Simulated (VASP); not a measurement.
# AlBW (P6_3/mmc) in VASP: relaxation of cell and atoms with PBE

Aim: the relaxation of cell and atoms of AlBW with PBE.

Everything below comes from runs of VASP 6.6.1. Logs are shortened: lines on timing, memory, paths and dates and some standing lists are left out, and cuts for length are marked.

## 1. The cell of the first run

It takes space group P6_3/mmc (No. 194, hexagonal). Conventional cell: a = 3.636 Å, b = 3.636 Å, c = 8.229 Å, α = 90.00°, β = 90.00°, γ = 120.00°. Al (site symmetry -3m) has 2 B at 2.06 Å within 2.7 Å. B (site symmetry -6m2) has 2 Al at 2.06 Å and 3 W at 2.10 Å within 2.7 Å. W (site symmetry -6m2) has 3 B at 2.10 Å within 2.8 Å.

## 2. Relaxation of cell and atoms, PBE

Contents of INCAR:

```
SYSTEM = AlBW
PREC     = Accurate       ! precision mode
ENCUT    = 500            ! plane-wave cutoff, eV
EDIFF    = 1E-7           ! SCF threshold, eV
ISMEAR   = 0              ! smearing method
SIGMA    = 0.1            ! smearing width, eV
LREAL    = .False.        ! projectors in reciprocal space
LASPH    = .True.         ! aspherical terms in the spheres
NELM     = 120            ! most SCF steps
ALGO     = Normal         ! electronic algorithm
ISIF     = 3              ! what is computed and relaxed
LWAVE    = .False.        ! write WAVECAR
LCHARG   = .False.        ! write CHGCAR
GGA      = PE             ! functional
IBRION   = 2              ! ionic algorithm
NSW      = 100            ! ionic steps
EDIFFG   = -0.01          ! ionic threshold
GGA_COMPAT= .False.      
NELMIN   = 4
```

Contents of KPOINTS:

```
Automatic mesh
0
Gamma
  12 12 6
  0 0 0
```

Contents of POSCAR:

```
AlBW
1.0
    3.6364155305      0.0000000000      0.0000000000
   -1.8182077653      3.1492282282      0.0000000000
    0.0000000000      0.0000000000      8.2290608322
Al B W
2 2 2
Direct
    0.0000000000      0.0000000000      0.0000000000
    0.0000000000      0.0000000000      0.5000000000
    0.0000000000      0.0000000000      0.7500000000
    0.0000000000      0.0000000000      0.2500000000
    0.3333333333      0.6666666667      0.7500000000
    0.6666666667      0.3333333333      0.2500000000
```

Potentials or basis: VASP PAW PBE potentials, release 64 (Al, B, W_sv).

Launch:

```
$ cat potpaw_PBE.64/Al/POTCAR potpaw_PBE.64/B/POTCAR potpaw_PBE.64/W_sv/POTCAR > POTCAR
$ mpirun -np 1 vasp_std > vasp.out
```

OUTCAR:

```text
SYSTEM = AlBW
   PREC = Accurate
   ENCUT = 500
   EDIFF = 1E-7
   ISMEAR = 0
   LREAL = .False.
   LASPH = .True.
   NELM = 120
   ISIF = 3
   GGA = PE
   IBRION = 2
   NSW = 100
   EDIFFG = -0.01
   NELMIN = 4

 ion  position               nearest neighbor table
   1  0.000  0.000  0.000-   3 2.06   4 2.06   5 2.94   6 2.94   6 2.94   5 2.94   6 2.94   5 2.94

   2  0.000  0.000  0.500-   3 2.06   4 2.06   5 2.94   6 2.94   6 2.94   5 2.94   6 2.94   5 2.94

   3  0.000  0.000  0.750-   1 2.06   2 2.06   5 2.10   5 2.10   5 2.10
   4  0.000  0.000  0.250-   1 2.06   2 2.06   6 2.10   6 2.10   6 2.10
   5  0.333  0.667  0.750-   3 2.10   3 2.10   3 2.10   1 2.94   2 2.94   2 2.94   1 2.94   2 2.94
                             1 2.94
   6  0.667  0.333  0.250-   4 2.10   4 2.10   4 2.10   1 2.94   2 2.94   2 2.94   1 2.94   2 2.94
                             1 2.94

  LATTYP: Found a hexagonal cell.
 ALAT       =     3.6364155305
 C/A-ratio  =     2.2629594344

  Lattice vectors:

 A1 = (   3.6364155305,   0.0000000000,   0.0000000000)
 A2 = (  -1.8182077653,   3.1492282282,   0.0000000000)
 A3 = (   0.0000000000,   0.0000000000,   8.2290608322)

Analysis of symmetry for initial positions (statically):
=====================================================================
 Subroutine PRICEL returns:
 Original cell was already a primitive cell.

 Routine SETGRP: Setting up the symmetry group for a
 hexagonal supercell.

 Subroutine GETGRP returns: Found 24 space group operations
 (whereof 12 operations were pure point group operations)
 out of a pool of 24 trial point group operations.

The static configuration has the point symmetry D_3d.
 The point group associated with its full space group is D_6h.

Analysis of symmetry for dynamics (positions and initial velocities):
=====================================================================
 Subroutine PRICEL returns:
 Original cell was already a primitive cell.

 Routine SETGRP: Setting up the symmetry group for a
 hexagonal supercell.

 Subroutine GETGRP returns: Found 24 space group operations
 (whereof 12 operations were pure point group operations)
 out of a pool of 24 trial point group operations.

The dynamic configuration has the point symmetry D_3d.
 The point group associated with its full space group is D_6h.

 Subroutine INISYM returns: Found 24 space group operations
 (whereof 12 operations are pure point group operations),
 and found     1 'primitive' translations

----------------------------------------------------------------------------------------

                                     Primitive cell

  volume of cell :      94.2384

  direct lattice vectors                    reciprocal lattice vectors
     3.636415530  0.000000000  0.000000000     0.274996076  0.158769058  0.000000000
    -1.818207765  3.149228228  0.000000000     0.000000000  0.317538116  0.000000000
     0.000000000  0.000000000  8.229060832     0.000000000  0.000000000  0.121520550

  length of vectors
     3.636415530  3.636415531  8.229060832     0.317538117  0.317538116  0.121520550

  position of ions in fractional coordinates (direct lattice)
     0.000000000  0.000000000  0.000000000
     0.000000000  0.000000000  0.500000000
     0.000000000  0.000000000  0.750000000
     0.000000000  0.000000000  0.250000000
     0.333333333  0.666666667  0.750000000
     0.666666667  0.333333333  0.250000000

  ion indices of the primitive-cell ions
   primitive index   ion index
                 1           1
                 2           2
                 3           3
                 4           4
                 5           5
                 6           6

----------------------------------------------------------------------------------------

 KPOINTS: Automatic mesh

Automatic generation of k-mesh.
 Grid dimensions read from file:
 generate k-points for:   12   12    6

 Generating k-lattice:

  Cartesian coordinates                     Fractional coordinates (reciprocal lattice)
     0.022916340  0.013230755  0.000000000     0.083333333 -0.000000000  0.000000000
     0.000000000  0.026461510  0.000000000     0.000000000  0.083333333  0.000000000
     0.000000000  0.000000000  0.020253425     0.000000000  0.000000000  0.166666667

  Length of vectors
     0.026461510  0.026461510  0.020253425

  Shift w.r.t. Gamma in fractional coordinates (k-lattice)
     0.000000000  0.000000000  0.000000000

 Subroutine IBZKPT returns following result:
 ===========================================

 Found     76 irreducible k-points:

 Following reciprocal coordinates:
            Coordinates               Weight
  0.000000  0.000000  0.000000      1.000000
  0.083333 -0.000000  0.000000      6.000000
  0.166667  0.000000  0.000000      6.000000
  0.250000  0.000000  0.000000      6.000000
  0.333333 -0.000000  0.000000      6.000000
  0.416667 -0.000000  0.000000      6.000000
[... 16 lines left out ...]
  0.250000  0.000000  0.166667     12.000000
  0.333333 -0.000000  0.166667     12.000000
 [... further k-points ...]
   k-points           NKPTS =     76   k-points in BZ     NKDIM =     76   number of bands    NBANDS=     24
   number of dos      NEDOS =    301   number of ions     NIONS =      6
   total plane-waves  NPLWV =  47040
   dimension x,y,z NGX =    28 NGY =   28 NGZ =   60
   dimension x,y,z NGXF=    56 NGYF=   56 NGZF=  120
   ions per type =               2   2   2
   NGX,Y,Z   is equivalent  to a cutoff of  12.80, 12.80, 12.12 a.u.
   NGXF,Y,Z  is equivalent  to a cutoff of  25.60, 25.60, 24.24 a.u.
 SYSTEM =  AlBW
   PREC   = accura    normal or accurate (medium, high low for compatibility)
   ISTART =      0    job   : 0-new  1-cont  2-samecut
   ICHARG =      2    charge: 1-file 2-atom 10-const
   ISPIN  =      1    spin polarized calculation?
   LNONCOLLINEAR =      F non collinear calculations
   LSORBIT =      F    spin-orbit coupling
   LASPH  =      T    aspherical Exc in radial PAW
   ENCUT  =  500.0 eV  36.75 Ry    6.06 a.u.   6.63  6.63 15.00*2*pi/ulx,y,z
   NELM   =    120;   NELMIN=  4; NELMDL= -5     # of ELM steps
   EDIFF  = 0.1E-06   stopping-criterion for ELM
   LREAL  =      F    real-space projection
   EDIFFG = -.1E-01   stopping-criterion for IOM
   NSW    =    100    number of steps for IOM
   IBRION =      2    ionic relax: 0-MD 1-quasi-New 2-CG
   NFREE  =      1    steps in history (QN), initial steepest desc. (CG)
   ISIF   =      3    stress and relaxation
   ISYM   =      2    0-nonsym 1-usesym 2-fastsym
   POTIM  = 0.5000    time-step for ionic-motion
   TEBEG  =    0.0;   TEEND  =   0.0 temperature during run
   PSTRESS=    0.0 pullay stress
   NELECT =      40.0000    total number of electrons
   NUPDOWN=      -1.0000    fix difference up-down
   EMIN   =  10.00;   EMAX   =-10.00  energy-range for DOS
   EFERMI =   0.00;   METHOD = LEGACY
   ISMEAR =     0;   SIGMA  =   0.10  broadening in eV -4-tet -1-fermi 0-gaus
   EFERMI_NEDOS =   21; number of points for ismear=-14 and -15
   IALGO  =     38    algorithm
   IMIX   =      4    mixing-type and parameters
     AMIX     =   0.40;   BMIX     =  1.00
     AMIX_MAG =   1.60;   BMIX_MAG =  1.00
  volume/ion in A,a.u.               =      15.71       105.99
  Fermi-wavevector in a.u.,A,eV,Ry     =   1.230322  2.324972 20.595039  1.513693
  Thomas-Fermi vector in A             =   2.365175
   LORBIT       =      0    0 simple, 1 ext, 2 COOP (PROOUT), +10 PAW based schemes
   GGA     = PE    functional components
   LHFCALC =     F    Hartree Fock is set to
   AEXX    =    0.0000 exact exchange contribution
   IVDW    =     0    specifies the selected vdW correction
   LEPSILON=     F    determine dielectric tensor
   LRPA    =     F    only Hartree local field effects (RPA)
 conjugate gradient relaxation of ions
 non-spin polarized calculation
 Gauss-broadening in eV      SIGMA  =   0.10
  energy-cutoff  :      500.00
  volume of cell :       94.24
 maximum number of plane-waves:      2430
 NGX is ok and might be reduce to    28
   NGX = 13   NGY = 13   NGZ = 31

--------------------------------------- Ionic step        1  -------------------------------------------

 number of electron      40.0000005 magnetization

 Free energy of the ion-electron system (eV)
  ---------------------------------------------------
  ext. energy  EPLUGINS =         0.00000000
  ---------------------------------------------------
  free energy    TOTEN  =       -42.71221617 eV

  energy without entropy =      -42.68140465  energy(sigma->0) =      -42.69681041

------------------------ aborting loop because EDIFF is reached ----------------------------------------

  FORCE on cell =-STRESS in cart. coord.  units (eV):
  Direction    XX          YY          ZZ          XY          YZ          ZX
  --------------------------------------------------------------------------------------
  -------------------------------------------------------------------------------------
  Total        0.1554065      0.1554065     -0.0216422     -0.0000000      0.0000000      0.0000000
  in kB        2.6421158      2.6421158     -0.3679453     -0.0000000      0.0000000      0.0000000
  external PRESSURE =       1.6387621 kB  Pullay stress =       0.0000000 kB
[... 65 lines left out ...]
  energy  without entropy=      -42.6812995774  energy(sigma->0) =      -42.69678577

--------------------------------------- Ionic step        3  -------------------------------------------

 number of electron      40.0000005 magnetization

 Free energy of the ion-electron system (eV)
  ---------------------------------------------------
  ext. energy  EPLUGINS =         0.00000000
  ---------------------------------------------------
  free energy    TOTEN  =       -42.71232905 eV

  energy without entropy =      -42.68142325  energy(sigma->0) =      -42.69687615

 E-fermi :   6.5985     XC(G=0): -10.8533

 val. band max:        6.5965977060   @ k =   0.3333   0.0833   0.3333
 cond. band min:       6.6128276060   @ k =   0.5000   0.0000   0.1667
 fundamental gap:      0.0162299000
 Fermi energy:         6.5984874954

 k-point     1 :       0.0000    0.0000    0.0000
  band No.  band energies     occupation
      1     -67.0687      2.00000
      2     -67.0686      2.00000
      3     -31.3447      2.00000
      4     -31.3447      2.00000
      5     -31.3444      2.00000
      6     -31.3444      2.00000
[... 637 lines left out ...]
     23       8.3735      0.00000
     24       9.0924      0.00000

 [... further k-points ...]
[... 5 lines left out ...]
  --------------------------------------------------------------------------------------
  -------------------------------------------------------------------------------------
  Total       -0.0019991     -0.0019991     -0.0556094      0.0000000      0.0000000      0.0000000
  in kB       -0.0339419     -0.0339419     -0.9441592      0.0000000      0.0000000      0.0000000
  external PRESSURE =      -0.3373477 kB  Pullay stress =       0.0000000 kB
[... 21 lines left out ...]
  FREE ENERGIE OF THE ION-ELECTRON SYSTEM (eV)
  ---------------------------------------------------
  free  energy   TOTEN  =       -42.7123290532 eV

  energy  without entropy=      -42.6814232463  energy(sigma->0) =      -42.69687615

 reached required accuracy - stopping structural energy minimisation
```

Run time: 7.5 min. Hardware: 1 thread of Oxide Virtual Turin-like, shared host; peak memory 0.29 GiB.

Results:

| Quantity | Value |
| --- | --- |
| Free energy | -42.7123 eV |
| Relaxed volume | 15.73 Å³/atom |
| Relaxed cell | a = 3.639 Å, b = 3.639 Å, c = 8.228 Å, α = 90.00°, β = 90.00°, γ = 120.00° |
| Space group after relaxing (to 0.1 Å) | P6_3/mmc (No. 194) |
| Energy gained by relaxing | 0.0 meV/atom |
| Ionic steps | 3 |
| Pressure after relaxing | 0.0 GPa |
| Band gap on the k mesh | zero (bands 20 and 21 overlap by 0.51 eV) |

Step by step:
| step | energy change (eV) | largest force (eV/Å) | pressure (GPa) | volume (Å³) |
| --- | --- | --- | --- | --- |
| 1 | 0.0000 | 0.0000 | 0.16 | 94.24 |
| 2 | -0.0001 | 0.0000 | -0.17 | 94.46 |
| 3 | -0.0001 | 0.0000 | -0.03 | 94.37 |

Final structure:
```
Al B W
1.0
     3.63905    0.00000    0.00000
    -1.81953    3.15151    0.00000
     0.00000    0.00000    8.22823
Al B W
2 2 2
Cartesian
  0.0000 0.0000 0.0000
  0.0000 0.0000 4.1141
  0.0000 0.0000 6.1712
  0.0000 0.0000 2.0571
  0.0000 2.1010 6.1712
  1.8195 1.0505 2.0571
```

Caveat: spin-orbit coupling is left out, which moves the levels of the heavy elements.
